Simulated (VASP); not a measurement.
VASP runs on FeCl$_{4}$ (space group Cmmm) share one base input (PBEsol GGA, plane waves, VASP's PBE PAW potentials (set 64)) and change the settings named in each case.

File POSCAR:
```
FeCl4
1.0
  3.8369450000  -4.6014300000   0.0000000000
  3.8369450000   4.6014300000   0.0000000000
  0.0000000000   0.0000000000   3.4963500000
Fe Cl
1 4
Direct
  0.5000000000   0.5000000000   0.5000000000
  0.7327400000   0.2672600000   0.5000000000
  0.2672600000   0.7327400000   0.5000000000
  0.2835600000   0.2835600000   0.0000000000
  0.7164400000   0.7164400000   0.0000000000
```

**INCAR**
```
SYSTEM = FeCl4
PREC = Accurate
ENCUT = 300
EDIFF = 1E-6
NELM = 100
ALGO = Normal
LREAL = .FALSE.
LASPH = .TRUE.
ISMEAR = -1
SIGMA = 0.05
GGA = PS
LMAXMIX = 4
LWAVE = .FALSE.
LCHARG = .FALSE.
ISIF = 2
ISPIN = 2
LORBIT = 11
```

KPOINTS:
```
K-points
0
G
  3 3 5
```

POTCAR, in this order: Fe Cl (PBE.64 set). Program: vasp_std. The INCAR's line for the spin-polarised start is left out here.

| change | E(σ→0) (eV/atom) | pressure (GPa) | largest force (eV/Å) | moment (μB) | −TS (eV) |
|---|---|---|---|---|---|
| base run | -3.8676 | -2.56 | 0.405 | 3.61 | -0.0098 |
| GGA removed, POTCAR Fe Cl (LDA.64 set) | -4.0876 | -4.96 | 0.665 | 3.48 | -0.0217 |
| KPOINTS 1×1×1 Γ-centred mesh | -2.9387 | 4.25 | 1.600 | 2.00 | -0.0007 |
| LDAU = .TRUE., LDAUJ = 0 0, LDAUL = 2 -1, LDAUTYPE = 2, LDAUU = 6.0 0 | -3.2056 | 1.67 | 1.170 | 5.26 | -0.0580 |
 Energies of different potentials or functionals have different zeros.  The run has a spin-polarised start. Other spin orders were not tried in this run. At 300 eV the pressure can carry a Pulay error.

Left out are runs that ran out of time, are held back, or changed the cell or the kind of run, fixed moments of cells without a moment, rows past the twelfth, gaps on odd meshes, pressures of charged cells and columns that move by less than the noise.

The structure comes from a computed database's FeCl4 entry; how it stands against other phases isn't given here. The cell was not relaxed at this level, forces remain on its atoms.
